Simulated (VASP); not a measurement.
Computed with LDA (Ceperley-Alder, Perdew-Zunger), VASP's LDA PAW potentials (set 64) (plane waves; VASP).

The input files of a VASP run:

**POSCAR**
```
CdSe
1
    2.1310975954    -3.6911690810    -0.0000000000
    2.1310975954     3.6911690810    -0.0000000000
    0.0000000000     0.0000000000     6.9529686647
Cd Se
2 2
Direct
  0.6666670000   0.3333330000   0.5000593563
  0.3333330000   0.6666670000   0.0000593563
  0.6666670000   0.3333330000   0.8759406437
  0.3333330000   0.6666670000   0.3759406437
```

**INCAR**
```
SYSTEM = CdSe
PREC = Accurate; ENCUT = 500; LREAL = .FALSE.
LASPH = .TRUE.
EDIFF = 1E-6; NELM = 100; ALGO = Normal
LMAXMIX = 4
ISMEAR = 0; SIGMA = 0.05
IBRION = 2; NSW = 40; ISIF = 3
EDIFFG = -0.02
LWAVE = .FALSE.; LCHARG = .FALSE.
```

**KPOINTS**
```
K-points
0
G
6 6 3
0 0 0
```

POTCAR, in this order: Cd Se (LDA.64 set). Program: vasp_std.

Output

File OUTCAR:
```
 ion  position               nearest neighbor table
   1  0.667  0.333  0.500-   4 2.61   4 2.61   4 2.61   3 2.61
   2  0.333  0.667  0.000-   3 2.61   3 2.61   3 2.61   4 2.61
   3  0.667  0.333  0.876-   2 2.61   2 2.61   2 2.61   1 2.61
   4  0.333  0.667  0.376-   1 2.61   1 2.61   1 2.61   2 2.61
  LATTYP: Found a hexagonal cell.
 ALAT       =     4.2621949915
 C/A-ratio  =     1.6313117252
 Subroutine PRICEL returns:
 Original cell was already a primitive cell.
 Subroutine GETGRP returns: Found 12 space group operations
The static configuration has the point symmetry C_3v.
 The point group associated with its full space group is C_6v.
The dynamic configuration has the point symmetry C_3v.
 Subroutine INISYM returns: Found 12 space group operations
 Subroutine IBZKPT returns following result:
 Found     14 irreducible k-points:

 Following reciprocal coordinates:
            Coordinates               Weight
  0.000000  0.000000  0.000000      1.000000
  0.166667  0.000000  0.000000      6.000000
  0.333333 -0.000000  0.000000      6.000000
  0.500000  0.000000  0.000000      3.000000
  0.166667  0.166667  0.000000      6.000000
  0.333333  0.166667  0.000000     12.000000
  0.333333  0.333333  0.000000      2.000000
  0.000000  0.000000  0.333333      2.000000
  0.166667  0.000000  0.333333     12.000000
  0.333333 -0.000000  0.333333     12.000000
  0.500000  0.000000  0.333333      6.000000
  0.166667  0.166667  0.333333     12.000000
  0.333333  0.166667  0.333333     24.000000
  0.333333  0.333333  0.333333      4.000000
   k-points           NKPTS =     14   k-points in BZ     NKDIM =     14   number of bands    NBANDS=     22
   number of dos      NEDOS =    301   number of ions     NIONS =      4
   total plane-waves  NPLWV =  55296
   dimension x,y,z NGX =    32 NGY =   32 NGZ =   54
   dimension x,y,z NGXF=    64 NGYF=   64 NGZF=  108
   ions per type =               2   2
   PREC   = accura    normal or accurate (medium, high low for compatibility)
   ISTART =      0    job   : 0-new  1-cont  2-samecut
   ICHARG =      2    charge: 1-file 2-atom 10-const
   ISPIN  =      1    spin polarized calculation?
   LNONCOLLINEAR =      F non collinear calculations
   LSORBIT =      F    spin-orbit coupling
   INIWAV =      1    electr: 0-lowe 1-rand  2-diag
   ENCUT  =  500.0 eV  36.75 Ry    6.06 a.u.   7.77  7.77 12.68*2*pi/ulx,y,z
   NELM   =    100;   NELMIN=  2; NELMDL= -5     # of ELM steps
   EDIFF  = 0.1E-05   stopping-criterion for ELM
   LREAL  =      F    real-space projection
   NLSPLINE    = F    spline interpolate recip. space projectors
   LMAXMIX     =    4 max onsite mixed and CHGCAR
   VOSKOWN=      0    Vosko Wilk Nusair interpolation
   EDIFFG = -.2E-01   stopping-criterion for IOM
   NSW    =     40    number of steps for IOM
   NBLOCK =      1;   KBLOCK =     40    inner block; outer block
   IBRION =      2    ionic relax: 0-MD 1-quasi-New 2-CG
   NFREE  =      1    steps in history (QN), initial steepest desc. (CG)
   ISIF   =      3    stress and relaxation
   ISYM   =      2    0-nonsym 1-usesym 2-fastsym
   TEIN   =    0.0    initial temperature
   TEBEG  =    0.0;   TEEND  =   0.0 temperature during run
   SMASS  =  -3.00    Nose mass-parameter (am)
   PSTRESS=    0.0 pullay stress
   NELECT =      36.0000    total number of electrons
   EFERMI =   0.00;   METHOD = LEGACY
   ISMEAR =     0;   SIGMA  =   0.05  broadening in eV -4-tet -1-fermi 0-gaus
   IALGO  =     38    algorithm
   LDIAG  =      T    sub-space diagonalisation (order eigenvalues)
   IMIX   =      4    mixing-type and parameters
     AMIX     =   0.40;   BMIX     =  1.00
     AMIX_MAG =   1.60;   BMIX_MAG =  1.00
     AMIN     =   0.10
   GGA     = CA    functional components
...
```

File OSZICAR:
```
       N       E                     dE             d eps       ncg     rms          rms(c)
DAV:   1     0.242734685172E+03    0.24273E+03   -0.16743E+04   616   0.142E+03
DAV:   2    -0.142465761603E+01   -0.24416E+03   -0.23803E+03   694   0.354E+02
DAV:   3    -0.141537332721E+02   -0.12729E+02   -0.12694E+02   748   0.805E+01
DAV:   4    -0.142575423358E+02   -0.10381E+00   -0.10379E+00   664   0.735E+00
DAV:   5    -0.142584635918E+02   -0.92126E-03   -0.92122E-03   760   0.609E-01    0.978E+00
DAV:   6    -0.135666141154E+02    0.69185E+00   -0.15891E+00   780   0.135E+01    0.740E+00
DAV:   7    -0.135212513911E+02    0.45363E-01   -0.57658E-01   670   0.437E+00    0.251E+00
DAV:   8    -0.135119214686E+02    0.93299E-02   -0.83025E-02   682   0.322E+00    0.395E-01
DAV:   9    -0.135112679684E+02    0.65350E-03   -0.10218E-02   706   0.135E+00    0.128E-01
DAV:  10    -0.135111330533E+02    0.13492E-03   -0.76565E-04   766   0.366E-01    0.472E-02
DAV:  11    -0.135111480131E+02   -0.14960E-04   -0.79890E-05   700   0.704E-02    0.132E-02
DAV:  12    -0.135111463699E+02    0.16432E-05   -0.23585E-05   724   0.588E-02    0.758E-03
DAV:  13    -0.135111461546E+02    0.21527E-06   -0.28466E-06   550   0.213E-02
   1 F= -.13511146E+02 E0= -.13511146E+02  d E =-.135111E+02
```

### OUTCAR
```
------------------------ aborting loop because EDIFF is reached ----------------------------------------
  FORCE on cell =-STRESS in cart. coord.  units (eV):
  Direction    XX          YY          ZZ          XY          YZ          ZX
  --------------------------------------------------------------------------------------
  Total       -0.0084531     -0.0084531      0.0124436      0.0000000      0.0000000     -0.0000000
  in kB       -0.1238117     -0.1238117      0.1822596      0.0000000      0.0000000     -0.0000000
  external PRESSURE =      -0.0217879 kB  Pullay stress =       0.0000000 kB
  volume of cell :      109.39
      direct lattice vectors                 reciprocal lattice vectors
     2.131097595 -3.691169081  0.000000000     0.234620883 -0.135458439  0.000000000
     2.131097595  3.691169081  0.000000000     0.234620883  0.135458439  0.000000000
     0.000000000  0.000000000  6.952968665     0.000000000  0.000000000  0.143823458
  FREE ENERGIE OF THE ION-ELECTRON SYSTEM (eV)
  ---------------------------------------------------
  free  energy   TOTEN  =       -13.5111461546 eV

  energy  without entropy=      -13.5111461546  energy(sigma->0) =      -13.51114615

 reached required accuracy - stopping structural energy minimisation
```
(Selected blocks of OUTCAR.)

The compound is CdSe in the wurtzite structure. It was relaxed first.
